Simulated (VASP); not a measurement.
Input for VASP

KPOINTS:
```
K-points
0
Gamma
5 5 1
0 0 0
```

File POSCAR:
```
PbTiO3
3.8797120
  1.0000000000   0.0000000000   0.0000000000
  0.0000000000   1.0000000000   0.0000000000
  0.0000000000   0.0000000000   5.3328185185
Ti Pb O
2 2 6
direct
  0.5000000000   0.5000000000   0.4462440000
  0.5000000000   0.5000000000   0.6468260000
  0.0000000000   0.0000000000   0.3383310000
  0.0000000000   0.0000000000   0.5389130000
  0.5000000000   0.5000000000   0.3607960000
  0.0000000000   0.5000000000   0.4610870000
  0.5000000000   0.0000000000   0.4610870000
  0.5000000000   0.5000000000   0.5613780000
  0.0000000000   0.5000000000   0.6616690000
  0.5000000000   0.0000000000   0.6616690000
```

### INCAR
```
# general
SYSTEM =PbTiO3
PREC   =Accurate
ENCUT  =400
LREAL  =.FALSE.
LASPH  =.TRUE.

# electronic loop
EDIFF  =1E-6
NELM   =100
ALGO   =Normal
LMAXMIX=4

# smearing
ISMEAR =0
SIGMA  =0.05

# functional
GGA    =PE

# ions
ISIF   =2

# output
LWAVE  =.FALSE.
LCHARG =.FALSE.
```

POTCAR, in this order: Ti_sv Pb_d O (PBE.64 set). Program: vasp_std.

Task: Translate this PBE calculation to the unnamed code.

Result: One equivalent input (not run):
Unnamed-code input:
```yaml
crystal:
  lattice:
    - [3.8797120, 0.0000000, 0.0000000]
    - [0.0000000, 3.8797120, 0.0000000]
    - [0.0000000, 0.0000000, 20.6898000]
  atoms:
    - { symbol: Ti, position: [0.5000000, 0.5000000, 0.4462440] }
    - { symbol: Ti, position: [0.5000000, 0.5000000, 0.6468260] }
    - { symbol: Pb, position: [0.0000000, 0.0000000, 0.3383310] }
    - { symbol: Pb, position: [0.0000000, 0.0000000, 0.5389130] }
    - { symbol: O, position: [0.5000000, 0.5000000, 0.3607960] }
    - { symbol: O, position: [0.0000000, 0.5000000, 0.4610870] }
    - { symbol: O, position: [0.5000000, 0.0000000, 0.4610870] }
    - { symbol: O, position: [0.5000000, 0.5000000, 0.5613780] }
    - { symbol: O, position: [0.0000000, 0.5000000, 0.6616690] }
    - { symbol: O, position: [0.5000000, 0.0000000, 0.6616690] }
kpoints:
  mp_grid: { grid: [5, 5, 1] }
hamiltonian:
  xc: pbe
  pseudopotentials: { kind: paw }
scf:
  occupations: { method: gaussian, width: 0.05 }
  max_iter: 100
output: { forces: true, stress: true, eigenvalues: true }
```
What does not carry over: each code has its own PAW files, so the cut-off isn't converted (ENCUT is set for VASP's; basis.ecutwfc is left out, and the unnamed code then takes the one that its files recommend); the unnamed code stops its SCF on the density residual and VASP on the energy change (EDIFF).

The cell is a sheet with vacuum, built from a generated structure.
